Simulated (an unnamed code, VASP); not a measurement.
# ZrO2: VASP beside the unnamed code, part 2 of 2

Aim: how closely do two programs agree when they are given the same cell, functional and k mesh? Of the first pair: The cell is taken from a series of runs on this material, whose earlier steps may have relaxed, scaled, displaced or heated it; both programs get it as it stands.

VASP 6.6.1 and the unnamed code.

So far: Set-up; the unnamed code: relaxation of cell and atoms, PBEsol, pair 1; VASP: relaxation of cell and atoms, PBEsol, pair 1; Side by side.

**5. The unnamed code: relaxation, PBEsol**

Level of this step: the unnamed code beside VASP: Kohn-Sham DFT, plane waves, PBEsol (unnamed code).

This run makes the geometry at which the two programs are then compared.

The structure compared here is the end of the unnamed-code relaxation.

File input.yaml:

```yaml
crystal:
  lattice:
    - [0.0, 2.5321041253, 2.5321041253]
    - [2.5321041253, 0.0, 2.5321041253]
    - [2.5321041253, 2.5321041253, 0.0]
  atoms:
    - { symbol: Zr, position: [0.0, 0.0, 0.0] }
    - { symbol: O, position: [0.25, 0.25, 0.25] }
    - { symbol: O, position: [0.75, 0.75, 0.75] }
kpoints:
  mp_grid: { grid: [9, 9, 9] }
scf:
  occupations: { method: fermi_dirac, width: 0.02 }
hamiltonian:
  xc: pbesol
  pseudopotentials: { kind: paw, paw: { folder: soft_1 }, xc_functional: pbe }
basis:
  ecutwfc: 600
output:
  forces: true
  stress: true
relax:
  f_tol: 0.005
  max_steps: 70
  cell: { stress_tol: 0.02, p_target: -4 }
```

Launch:

```bash
$ dft run input.yaml --threads 4 --pin off --max-ram 10240MiB --backend cpu --events-out ev --progress --plain --runs-dir out
```

Numbers of over 12 decimals in the logs are rounded to 6 here.

The log of the run:

```text
[...]
Crystal: 3 atoms, lattice volume = 32.469 Å³
Basis set: ecut = 600 eV, 1067 PW (Γ), exchange–correlation on 60×60×60 points (8 copies of the dense FFT grid, shifted against one another)
Bands: 16, of which v1, the nominal top of the filled ones, is band 12 counted from 1 (11 counted from 0)
Symmetry: 48 space group operations
[...]
k-points: 35 of 729
[...]
-0.000000      -0.000000      -4.009108
  P = ⅓ Tr σ = -4.0091 GPa (-40.091 kbar)
--- Relaxed structure (3 steps of the walk, 3 accepted, 1 SCFs on fresh bases) ---
[...]
cell:  # Å, volume = 33.0031 Å³
    - [0, 2.545900, 2.545900]
    - [2.545900, 0, 2.545900]
    - [2.545900, 2.545900, 0]
  atoms:
    - { symbol: Zr, position: [0, 0, 0] }
    - { symbol: O, position: [0.25, 0.25, 0.25] }
    - { symbol: O, position: [0.750000, 0.750000, 0.750000] }
[key lines of the parts left out:]
SCF converged after 5 iterations
Free energy (F): -5255.660429 eV
Fermi energy:    13.583801 eV
```

Together with a second run for the bands (not shown), it took 3.3 s on 4 threads of Arm Neoverse V1, shared host.

**6. VASP: single point, PBEsol**

The same cell, functional, mesh and smearing now go to VASP, with its own data sets.

File INCAR:

```
SYSTEM = ZrO2
PREC = Accurate
ENCUT = 600
EDIFF = 1E-06
NELM = 120
ISMEAR = -1
SIGMA = 0.02
LREAL = .FALSE.
ALGO = Normal
GGA = PS
NBANDS = 18
LASPH = .TRUE.
LORBIT = 11
LWAVE = .FALSE.
LCHARG = .FALSE.
ISIF = 2
GGA_COMPAT = .FALSE.
EFERMI = MIDGAP
```

File POSCAR:

```
ZrO2
1.0
    0.0000000000      2.5459002937      2.5459002937
    2.5459002937      0.0000000000      2.5459002937
    2.5459002937      2.5459002937      0.0000000000
Zr O
1 2
Direct
    0.0000000000      0.0000000000      0.0000000000
    0.2500000000      0.2500000000      0.2500000000
    0.7500000000      0.7500000000      0.7500000000
```

File KPOINTS:

```
Automatic mesh
0
Gamma
9 9 9
0 0 0
```

PAW data sets: Zr_sv and O (PBE family, release 64).

Launch:

```bash
$ mpirun -np 1 vasp_std
```

The log of the run:

```text
[banner, memory and clock lines left out]
running    1 mpi-ranks, on    1 nodes
[...]
[... a notice as in an earlier step ...]

 LDA part: xc-table for (Slater+PW92), standard interpolation
 POSCAR, INCAR and KPOINTS ok, starting setup
[...]
entering main loop
       N       E                     dE             d eps       ncg     rms          rms(c)
DAV:   1     0.207319709249E+03    0.20732E+03   -0.15757E+04  1260   0.153E+03
DAV:   2    -0.253008083673E+02   -0.23262E+03   -0.22624E+03  1534   0.378E+02
DAV:   3    -0.353645953807E+02   -0.10064E+02   -0.10023E+02  1606   0.779E+01
DAV:   4    -0.357766272761E+02   -0.41203E+00   -0.41166E+00  1784   0.114E+01
[...]
DAV:  11    -0.299248442377E+02   -0.25289E-05   -0.13107E-03  1268   0.342E-01    0.159E-01
DAV:  12    -0.299247641146E+02    0.80123E-04   -0.26113E-04  1342   0.147E-01    0.607E-03
DAV:  13    -0.299247649483E+02   -0.83364E-06   -0.57408E-06  1548   0.214E-02
   1 F= -.29924765E+02 E0= -.29924765E+02  d E =0.000000E+00
```

OUTCAR, selected parts (step 6):

```text
  Total       -0.7819684     -0.7819684     -0.7819684      0.0000000     -0.0000000      0.0000000
  in kB      -37.9616961    -37.9616961    -37.9616961      0.0000000     -0.0000000      0.0000000
  external PRESSURE =     -37.9616961 kB  Pullay stress =       0.0000000 kB

 POSITION                                       TOTAL-FORCE (eV/Angst)
 -----------------------------------------------------------------------------------
      0.00000      0.00000      0.00000         0.000000      0.000000      0.000000
      1.27295      1.27295      1.27295        -0.000000     -0.000000     -0.000000
      3.81885      3.81885      3.81885         0.000000      0.000000      0.000000
 -----------------------------------------------------------------------------------
    total drift:                                0.000000     -0.000000      0.000000

  FREE ENERGIE OF THE ION-ELECTRON SYSTEM (eV)
  ---------------------------------------------------
  free  energy   TOTEN  =       -29.9247649483 eV

  energy  without entropy=      -29.9247649483  energy(sigma->0) =      -29.92476495

[... 1 part as in an earlier step ...]

[... 2 further parts left out ...]
[key lines of the parts left out:]
E-fermi :   8.6894
```

The run ends at a pressure of -3.80 GPa.

**7. Comparison**

What differs besides the data sets and the points named for the pairs above, as far as they apply: the unnamed code's pressure holds a Pulay correction, VASP's none. Total energies have different zeros and are not compared.

Compared:

| quantity | unnamed code | VASP | difference |
| --- | --- | --- | --- |
| pressure (GPa) | -4.01 | -3.80 | -0.21 |
| gap on the k mesh (eV) | 3.339 | 3.332 | +0.008 |

A gap on the mesh is an upper bound, since the band edges may lie between its points.

**8. VASP: relaxation of cell and atoms, PBEsol, pair 3**

The relaxed volume is the usual yardstick between codes: in a stiff, nearly cubic crystal its relative difference is about their pressure difference at one cell divided by the bulk modulus.

INCAR: that of step 6 with these lines changed.

```diff
@@ -3,3 +3,3 @@
 ENCUT = 600
-EDIFF = 1E-06
+EDIFF = 1E-07
 NELM = 120
@@ -15,4 +15,8 @@
 LCHARG = .FALSE.
-ISIF = 2
+ISIF = 3
+IBRION = 2
+NSW = 80
+EDIFFG = -0.005
 GGA_COMPAT = .FALSE.
+NELMIN = 4
 EFERMI = MIDGAP
```

File POSCAR:

```
ZrO2
1.0
    0.0000000000      2.5325615812      2.5325615812
    2.5325615812      0.0000000000      2.5325615812
    2.5325615812      2.5325615812      0.0000000000
Zr O
1 2
Direct
    0.0000000000      0.0000000000      0.0000000000
    0.2500000000      0.2500000000      0.2500000000
    0.7500000000      0.7500000000      0.7500000000
```

KPOINTS is that of step 6.

Launch:

```bash
$ mpirun -np 1 vasp_std
```

The log of the run:

```text
[... set-up lines as in an earlier step ...]
 entering main loop
       N       E                     dE             d eps       ncg     rms          rms(c)
DAV:   1     0.208558591161E+03    0.20856E+03   -0.15601E+04  1260   0.154E+03
DAV:   2    -0.247102175369E+02   -0.23327E+03   -0.22693E+03  1512   0.380E+02
DAV:   3    -0.353577989129E+02   -0.10648E+02   -0.10590E+02  1666   0.795E+01
DAV:   4    -0.357459350782E+02   -0.38814E+00   -0.38779E+00  1746   0.112E+01
[...]
DAV:  13    -0.299292946337E+02   -0.79001E-06   -0.74126E-06  1562   0.236E-02    0.682E-03
DAV:  14    -0.299292945223E+02    0.11134E-06   -0.16355E-06  1454   0.972E-03    0.384E-03
DAV:  15    -0.299292944798E+02    0.42548E-07   -0.12115E-07   860   0.294E-03
   1 F= -.29929294E+02 E0= -.29929294E+02  d E =-.299293E+02
[...]
N       E                     dE             d eps       ncg     rms          rms(c)
DAV:   1    -0.299294117640E+02   -0.11724E-03   -0.38802E-03  1370   0.599E-01    0.128E-01
[...]
DAV:   6    -0.299292905576E+02    0.33346E-06   -0.11996E-06  1934   0.584E-03    0.618E-04
DAV:   7    -0.299292905765E+02   -0.18881E-07   -0.10890E-08   640   0.824E-04
   2 F= -.29929291E+02 E0= -.29929291E+02  d E =0.390330E-05
 trial-energy change:    0.000004  1 .order    0.000004   -0.000017    0.000025
 step:   0.4083(harm=  0.4083)  dis= 0.00000  next Energy=   -29.929298 (dE=-0.352E-05)
[...]
N       E                     dE             d eps       ncg     rms          rms(c)
DAV:   1    -0.299293397992E+02   -0.49242E-04   -0.13549E-03  1372   0.354E-01    0.757E-02
DAV:   2    -0.299293038863E+02    0.35913E-04   -0.11922E-04  1456   0.894E-02    0.289E-02
DAV:   3    -0.299292960996E+02    0.77868E-05   -0.26161E-05  1688   0.421E-02    0.578E-03
DAV:   4    -0.299292964672E+02   -0.36757E-06   -0.35136E-06  1934   0.123E-02    0.582E-03
DAV:   5    -0.299292971755E+02   -0.70838E-06   -0.20232E-07  1210   0.296E-03    0.301E-03
DAV:   6    -0.299292980060E+02   -0.83042E-06   -0.56080E-07  1800   0.382E-03    0.506E-04
DAV:   7    -0.299292979778E+02    0.28143E-07   -0.60499E-09   634   0.596E-04
   3 F= -.29929298E+02 E0= -.29929298E+02  d E =-.349801E-05
[...]
reached required accuracy - stopping structural energy minimisation
```

OUTCAR, selected parts (step 8):

```text
  Total       -0.0001279     -0.0001279     -0.0001279      0.0000000      0.0000000     -0.0000000
  in kB       -0.0063037     -0.0063037     -0.0063037      0.0000000      0.0000000     -0.0000000
  external PRESSURE =      -0.0063037 kB  Pullay stress =       0.0000000 kB

 POSITION                                       TOTAL-FORCE (eV/Angst)
 -----------------------------------------------------------------------------------
      0.00000      0.00000      0.00000         0.000000     -0.000000      0.000000
      1.26644      1.26644      1.26644        -0.000000     -0.000000     -0.000000
      3.79931      3.79931      3.79931        -0.000000      0.000000      0.000000
 -----------------------------------------------------------------------------------
    total drift:                                0.000000     -0.000000      0.000000

  FREE ENERGIE OF THE ION-ELECTRON SYSTEM (eV)
  ---------------------------------------------------
  free  energy   TOTEN  =       -29.9292979778 eV

  energy  without entropy=      -29.9292979778  energy(sigma->0) =      -29.92929798

[... 2 parts as in an earlier step ...]

[... 2 further parts left out ...]
[key lines of the parts left out:]
E-fermi :   8.8842
```

**9. The unnamed code: relaxation of cell and atoms, PBEsol, pair 3**

Its own start cell and the same functional, mesh and smearing now go to the unnamed code.

The two relaxations start from unlike cells of this crystal, so only their ends are compared.

input.yaml, the sections that differ from step 5:

```yaml
crystal:
  lattice:
    - [0.0, 2.56, 2.56]
    - [2.56, 0.0, 2.56]
    - [2.56, 2.56, 0.0]
  atoms:
    - { symbol: Zr, position: [0.0, 0.0, 0.0] }
    - { symbol: O, position: [0.25, 0.25, 0.25] }
    - { symbol: O, position: [0.75, 0.75, 0.75] }
relax:
  f_tol: 0.005
  max_steps: 70
  cell: { stress_tol: 0.02, p_target: 0 }
# kpoints, scf, hamiltonian, basis, output: as in step 5
```

Launch:

```bash
$ dft run input.yaml --threads 4 --pin off --max-ram 10240MiB --backend cpu --events-out ev --progress --plain --runs-dir out
```

The log of the run:

```text
[...]
Crystal: 3 atoms, lattice volume = 33.554 Å³
Basis set: ecut = 600 eV, 1139 PW (Γ), exchange–correlation on 60×60×60 points (8 copies of the dense FFT grid, shifted against one another)
Bands: 16, of which v1, the nominal top of the filled ones, is band 12 counted from 1 (11 counted from 0)
Symmetry: 48 space group operations
[...]
k-points: 35 of 729
[...]
-0.000000      -0.000000      -0.002461
  P = ⅓ Tr σ = -0.0025 GPa (-0.025 kbar)
--- Relaxed structure (4 steps of the walk, 4 accepted, 1 SCFs on fresh bases) ---
[...]
cell:  # Å, volume = 32.4694 Å³
    - [0, 2.532104, 2.532104]
    - [2.532104, 0, 2.532104]
    - [2.532104, 2.532104, 0]
  atoms:
    - { symbol: Zr, position: [0, 0, 0] }
    - { symbol: O, position: [0.250000, 0.250000, 0.250000] }
    - { symbol: O, position: [0.750000, 0.750000, 0.750000] }
[key lines of the parts left out:]
SCF converged after 5 iterations
Free energy (F): -5255.667202 eV
Fermi energy:    13.871245 eV
```

Elapsed: 3.4 s, on 4 threads of Arm Neoverse V1, shared host; peak memory 0.42 GiB.

**10. Differences**

The two programs side by side:

| quantity | unnamed code | VASP | difference |
| --- | --- | --- | --- |
| volume (Å³) | 32.47 | 32.50 | -0.09 % |
| edge a after relaxation, in the typed setting (Å) | 3.581 | 3.582 | -0.03 % |

**11. Summary of results**

```yaml
difference_in_volume_relaxation_of_cell_and_atoms_pbesol_pair_1: -0.091 %
difference_in_gap_on_the_k_mesh_single_point_pbesol: 0.0077 eV
difference_in_volume_relaxation_of_cell_and_atoms_pbesol_pair_3: -0.091 %
```

In words: The difference in gap on the k mesh is 0.0077 eV (single point, PBEsol), within the 0.08 eV picked in this series as the mark of a large difference. 4 further pairs of this series are not shown here. Such differences can come from data sets, numerical settings and the points named under the comparisons, not from the functional's error against experiment.

[Lines on the potential files, build, host, timing and source positions are cut from VASP's logs without a mark.]

[Logs are printed without paths, hosts, clocks, repeated set-up lines and the standing remarks that a program may print on its own settings, such as how far it seeks lower states.]

[Hosts, paths, dates, database ids (printed as entryN), source tags and the programs' standing remarks are cut or masked in the printed files.]

[VASP runs that did not converge can be left out without a line of their own.]
